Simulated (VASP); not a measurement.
Input:

```
CELL_PARAMETERS angstrom
      0.00000     2.73421     2.73421
      2.73421     0.00000     2.73421
      2.73421     2.73421     0.00000
ATOMIC_POSITIONS crystal
  Si 0.99543 0.00457 0.99543
  Si 0.25000 0.25000 0.25000
```

The numbers are results of PBE GGA, VASP's PBE PAW potentials (set 64) (plane waves; VASP), not measurements. Settings: 480 eV cut-off, 8×8×8 Γ-centred mesh, Gaussian smearing of 0.050 eV, potentials Si.

**Question.** Which forces act on the atoms, in eV/Å?

**Answer.** 
| atom | Fx | Fy | Fz |
|---|---|---|---|
| Si1 | 0.000 | 0.326 | 0.000 |
| Si2 | 0.000 | -0.326 | 0.000 |

**Question.** Give the stress tensor in GPa (positive for a compressed cell).

**Answer.** 
```
 0.05   0.00  -0.88
 0.00   0.01   0.00
-0.88   0.00   0.05
```
The pressure is its mean diagonal, 0.03 GPa.

The compound is Si in the diamond structure. This cell was strained or had an atom moved on purpose.
